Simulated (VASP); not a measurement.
Set up this calculation in VASP 6.6.1, as the native input.

```yaml
Task: single point
Functional: PBE
Dispersion: D3(BJ)
Potentials_or_basis: VASP PAW PBE potentials, release 64 (Pd, S)
Cutoff: 520 eV
k_mesh: 9 × 9 × 1
Occupations: gaussian, width 0.05 eV
Spin: no spin polarisation
Dipole_correction: yes
Further_INCAR_settings: ALGO = Normal; EDIFF = 1e-07; NBANDS = 18
```

The structure of PdS2 lies in POSCAR:

```
PdS2
1.0
    3.5116056097      0.0000000000      0.0000000000
   -1.7558028048      3.0411396661      0.0000000000
    0.0000000000      0.0000000000     18.0156189120
Pd S
1 2
Direct
    0.0000000000      0.0000000000      0.2918472844
    0.3333333333      0.6666666667      0.3616650055
    0.6666666667      0.3333333333      0.2220295633
```

The cell was built by a generator and needn't be a form met in nature.

The cell isn't the ideal one: the clean substrate in the cell of the map.

One way to write it, as run:

INCAR

```
SYSTEM = PdS2
PREC = Accurate ; ENCUT = 520
EDIFF = 1E-7 ; ISMEAR = 0
SIGMA = 0.05 ; LREAL = .FALSE.
LASPH = .TRUE. ; NELM = 60
ALGO = Normal ; ISIF = 2
LWAVE = .FALSE. ; LCHARG = .FALSE.
LDIPOL = .TRUE. ; IDIPOL = 3
DIPOL = 0.5 0.5 0.292 ; GGA = PE
IVDW = 12 ; NBANDS = 18
```

KPOINTS

```
Automatic mesh
0
G
  9 9 1
  0 0 0
```

Potentials or basis: VASP PAW PBE potentials, release 64 (Pd, S).

The run is started by

```console
$ cat potpaw_PBE.64/Pd/POTCAR potpaw_PBE.64/S/POTCAR > POTCAR
$ mpirun -np 1 vasp_std > vasp.out
```

It gave:

```
Largest force              : 0.028 eV/Å
Band gap on the k mesh     : 1.21 eV, indirect (least direct gap 1.45 eV)
Dispersion energy per atom : -0.263 eV
```

It took 75 s on 1 thread of Intel(R) Xeon(R) Platinum 8488C (Sapphire Rapids), on a shared host, peak memory 0.33 GiB.
